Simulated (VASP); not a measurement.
Here is the system:

```xyz
2
Lattice="0.0000 2.0053 2.0053 2.0053 0.0000 2.0053 2.0053 2.0053 0.0000" Properties=species:S:1:pos:R:3 pbc="T T T"
Li     0.0000     0.0000     0.0000
H      2.0053     2.0053     2.0053
```

All values below come from rev-vdW-DF2, VASP's PBE PAW potentials (set 64) (plane waves; VASP 6.6.1). Numerical set-up: 520 eV cut-off, 11×11×11 Γ-centred mesh, Gaussian smearing of 0.050 eV, potentials Li_sv H.

Question: Give the energy at these volumes per atom, relative to the lowest: 7.53, 7.77, 8.01, 8.25, 8.49 Å³.

Answer: 4.3, 1.2, 0.0, 0.4, 2.3 meV/atom. A third-order Birch-Murnaghan fit gives B0 = 35.7 GPa and B0′ = 3.4.

The compound is LiH in the rock salt structure. It was relaxed first, which changed the volume by -5 %.
